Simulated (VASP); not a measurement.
All values below come from PBEsol GGA, VASP's PBE PAW potentials (set 64) (plane waves; VASP).

Input for VASP

INCAR:
```
# general
SYSTEM   =  ZnGeP2
PREC     =  Accurate
ENCUT    =  500
LREAL    =  .False.   # projection in real space or not
LASPH    =  .True.   # aspherical one-centre terms

# electronic loop
EDIFF    =  1E-6
NELM     =  100   # most electronic steps
ALGO     =  Normal
LMAXMIX  =  4   # l cut-off of mixed one-centre charges

# smearing
ISMEAR   =  0   # Gaussian
SIGMA    =  0.05   # width (eV)

# functional
GGA      =  PS   # PBEsol

# ions
IBRION   =  2   # conjugate gradients
NSW      =  40   # most ionic steps
ISIF     =  3
EDIFFG   =  -0.02   # ionic stop
PSTRESS  =  300   # kbar

# output
LWAVE    =  .False.
LCHARG   =  .False.
```

File KPOINTS:
```
Automatic mesh
0
Gamma
6 6 6
0 0 0
```

**POSCAR**
```
ZnGeP2
1.0
 -2.5218528374   2.5218528374   4.9721300252
  2.5218528374  -2.5218528374   4.9721300252
  2.5218528374   2.5218528374  -4.9721300252
Zn Ge P
2 2 4
Cartesian
  0.0000000000   0.0000000000   0.0000000000
  0.0000000000   2.5218528374   2.4860650126
  0.0000000000   0.0000000000   4.9721300252
  2.5218528374   0.0000000000   2.4860650126
  1.2747676826   1.2609264187   6.2151625315
  3.7827792561   1.2470851548  -1.2430325063
  1.2470851548   1.2609264187   1.2430325063
 -1.2609264187   1.2747676826   3.7290975189
```

POTCAR, in this order: Zn Ge_d P (PBE.64 set). Program: vasp_std.

Output

File OUTCAR:
```
 ion  position               nearest neighbor table
   1  0.000  0.000  0.000-   5 2.17   6 2.17   7 2.17   8 2.17
   2  0.750  0.250  0.500-   5 2.17   6 2.17   7 2.17   8 2.17
   3  0.500  0.500  0.000-   5 2.18   6 2.18   8 2.18   7 2.18
   4  0.250  0.750  0.500-   8 2.18   5 2.18   7 2.18   6 2.18
   5  0.875  0.878  0.503-   1 2.17   2 2.17   4 2.18   3 2.18
   6  0.122  0.625  0.997-   1 2.17   2 2.17   4 2.18   3 2.18
   7  0.375  0.372  0.497-   1 2.17   2 2.17   3 2.18   4 2.18
   8  0.628  0.125  0.003-   1 2.17   2 2.17   3 2.18   4 2.18
  LATTYP: Found a body centered tetragonal cell.
 ALAT       =     5.0437056748
 C/A-ratio  =     1.9716178325
 Subroutine PRICEL returns:
 Original cell was already a primitive cell.
 Subroutine GETGRP returns: Found  8 space group operations
The static configuration has the point symmetry S_4 .
 The point group associated with its full space group is D_2d.
The dynamic configuration has the point symmetry S_4 .
 Subroutine INISYM returns: Found  8 space group operations
 Subroutine IBZKPT returns following result:
 Found     30 irreducible k-points:

 Following reciprocal coordinates:
            Coordinates               Weight
  0.000000  0.000000  0.000000      1.000000
  0.166667 -0.000000  0.000000      8.000000
  0.333333 -0.000000  0.000000      8.000000
  0.500000 -0.000000  0.000000      4.000000
  0.166667  0.166667  0.000000      8.000000
  0.333333  0.166667  0.000000     16.000000
  0.500000  0.166667  0.000000     16.000000
 -0.333333  0.166667 -0.000000     16.000000
 -0.166667  0.166667  0.000000      4.000000
  0.333333  0.333333  0.000000      8.000000
  0.500000  0.333333  0.000000     16.000000
 -0.333333  0.333333  0.000000      4.000000
  0.500000  0.500000  0.000000      2.000000
  0.166667  0.166667  0.166667      8.000000
  0.333333  0.166667  0.166667      8.000000
 -0.166667  0.166667  0.166667      4.000000
  0.333333  0.333333  0.166667      4.000000
 -0.333333  0.333333  0.166667      8.000000
 -0.166667  0.333333  0.166667      8.000000
  0.500000  0.500000  0.166667      4.000000
 -0.333333  0.500000  0.166667     16.000000
 -0.166667  0.500000  0.166667      8.000000
 -0.333333 -0.333333  0.166667      8.000000
 -0.166667 -0.333333  0.166667      8.000000
 -0.166667 -0.166667  0.166667      2.000000
 -0.333333  0.333333  0.333333      4.000000
  0.500000  0.500000  0.333333      4.000000
 -0.333333  0.500000  0.333333      8.000000
 -0.333333 -0.333333  0.333333      2.000000
  0.500000  0.500000  0.500000      1.000000
   k-points           NKPTS =     30   k-points in BZ     NKDIM =     30   number of bands    NBANDS=     43
   number of dos      NEDOS =    301   number of ions     NIONS =      8
   total plane-waves  NPLWV = 110592
   dimension x,y,z NGX =    48 NGY =   48 NGZ =   48
   dimension x,y,z NGXF=    96 NGYF=   96 NGZF=   96
   ions per type =               2   2   4
   PREC   = accura    normal or accurate (medium, high low for compatibility)
   ISTART =      0    job   : 0-new  1-cont  2-samecut
   ICHARG =      2    charge: 1-file 2-atom 10-const
   ISPIN  =      1    spin polarized calculation?
   LNONCOLLINEAR =      F non collinear calculations
   LSORBIT =      F    spin-orbit coupling
   INIWAV =      1    electr: 0-lowe 1-rand  2-diag
   ENCUT  =  500.0 eV  36.75 Ry    6.06 a.u.  11.16 11.16 11.16*2*pi/ulx,y,z
   NELM   =    100;   NELMIN=  2; NELMDL= -5     # of ELM steps
   EDIFF  = 0.1E-05   stopping-criterion for ELM
   LREAL  =      F    real-space projection
   NLSPLINE    = F    spline interpolate recip. space projectors
   LMAXMIX     =    4 max onsite mixed and CHGCAR
   VOSKOWN=      0    Vosko Wilk Nusair interpolation
   EDIFFG = -.2E-01   stopping-criterion for IOM
...
```

**OSZICAR**
```
       N       E                     dE             d eps       ncg     rms          rms(c)
DAV:   1     0.700313733429E+03    0.70031E+03   -0.33022E+04  3032   0.333E+03
DAV:   2     0.942881359690E+02   -0.60603E+03   -0.58957E+03  2580   0.829E+02
DAV:   3    -0.285061478692E+02   -0.12279E+03   -0.12059E+03  2748   0.219E+02
DAV:   4    -0.371636448181E+02   -0.86575E+01   -0.86078E+01  3154   0.636E+01
DAV:   5    -0.373766074638E+02   -0.21296E+00   -0.21262E+00  3072   0.108E+01    0.158E+01
DAV:   6    -0.355403911223E+02    0.18362E+01   -0.63713E+00  3312   0.585E+01    0.109E+01
DAV:   7    -0.353921593157E+02    0.14823E+00   -0.39080E+00  3265   0.158E+01    0.521E+00
DAV:   8    -0.353674097747E+02    0.24750E-01   -0.21666E-01  3125   0.289E+00    0.179E+00
DAV:   9    -0.353566194774E+02    0.10790E-01   -0.33966E-02  3524   0.186E+00    0.224E-01
DAV:  10    -0.353563860788E+02    0.23340E-03   -0.59605E-03  3031   0.693E-01    0.139E-01
DAV:  11    -0.353564445827E+02   -0.58504E-04   -0.73350E-04  3274   0.254E-01    0.755E-02
DAV:  12    -0.353564583485E+02   -0.13766E-04   -0.94389E-05  3047   0.167E-01    0.220E-02
DAV:  13    -0.353564639089E+02   -0.55605E-05   -0.31601E-05  2782   0.561E-02    0.107E-02
DAV:  14    -0.353564644926E+02   -0.58362E-06   -0.30552E-06  2489   0.125E-02
   1 F= -.11672597E+02 E0= -.11672597E+02  d E =-.116726E+02
```

File OUTCAR:
```
------------------------ aborting loop because EDIFF is reached ----------------------------------------
  FORCE on cell =-STRESS in cart. coord.  units (eV):
  Direction    XX          YY          ZZ          XY          YZ          ZX
  --------------------------------------------------------------------------------------
  Total       23.7038651     23.7038651     23.7180349      0.0000000      0.0000000      0.0000000
  in kB      300.2533082    300.2533082    300.4327948      0.0000000      0.0000000      0.0000000
  external PRESSURE =       0.3131371 kB  Pullay stress =     300.0000000 kB
  volume of cell :      126.49
      direct lattice vectors                 reciprocal lattice vectors
    -2.521852837  2.521852837  4.972130025     0.000000000  0.198266922  0.100560524
     2.521852837 -2.521852837  4.972130025     0.198266922  0.000000000  0.100560524
     2.521852837  2.521852837 -4.972130025     0.198266922  0.198266922  0.000000000
  FREE ENERGIE OF THE ION-ELECTRON SYSTEM (eV)
  ---------------------------------------------------
  free  energy   TOTEN  =       -35.3564644926 eV

  energy  without entropy=      -35.3564644925  energy(sigma->0) =      -35.35646449
  enthalpy is  TOTEN    =       -11.6725971201 eV   P V=       23.6838673724

 reached required accuracy - stopping structural energy minimisation
```
(Selected blocks of OUTCAR.)

File OUTCAR:
```
 val. band max:        6.9501192035   @ k =   0.0000   0.0000   0.0000

 cond. band min:       7.6188520581   @ k =   0.0000   0.0000   0.0000


 Fermi energy:         7.1482306869

 k-point     1 :       0.0000    0.0000    0.0000
  band No.  band energies     occupation
      1     -18.2741      2.00000
      2     -18.2741      2.00000
      3     -18.2741      2.00000
      4     -18.2593      2.00000
      5     -18.2490      2.00000
      6     -18.2490      2.00000
      7     -18.2099      2.00000
      8     -18.2041      2.00000
      9     -18.2017      2.00000
     10     -18.1950      2.00000
     11      -8.3308      2.00000
     12      -4.3811      2.00000
     13      -4.3792      2.00000
     14      -4.3792      2.00000
     15      -3.6046      2.00000
     16      -1.3698      2.00000
     17      -1.3498      2.00000
     18      -1.2827      2.00000
     19      -1.2827      2.00000
     20      -1.2766      2.00000
     21      -1.0960      2.00000
     22      -1.0136      2.00000
     23      -0.8213      2.00000
     24      -0.7815      2.00000
     25      -0.7110      2.00000
     26      -0.7110      2.00000
     27       0.4998      2.00000
     28       1.3684      2.00000
     29       1.3684      2.00000
     30       1.8055      2.00000
     31       2.1131      2.00000
     32       3.3019      2.00000
     33       3.3019      2.00000
     34       6.8778      2.00000
     35       6.8778      2.00000
     36       6.9501      2.00000
     37       7.6189      0.00000
     38       8.0402      0.00000
     39       9.9340      0.00000
     40       9.9810      0.00000
     41       9.9810      0.00000
     42      10.0159      0.00000
     43      11.6201      0.00000

 k-point     2 :       0.1667   -0.0000    0.0000
  band No.  band energies     occupation
      1     -18.2755      2.00000
      2     -18.2732      2.00000
      3     -18.2727      2.00000
      4     -18.2597      2.00000
      5     -18.2506      2.00000
...
```

The compound is ZnGeP2 in the chalcopyrite structure. It was relaxed first under an external pressure of 30 GPa.
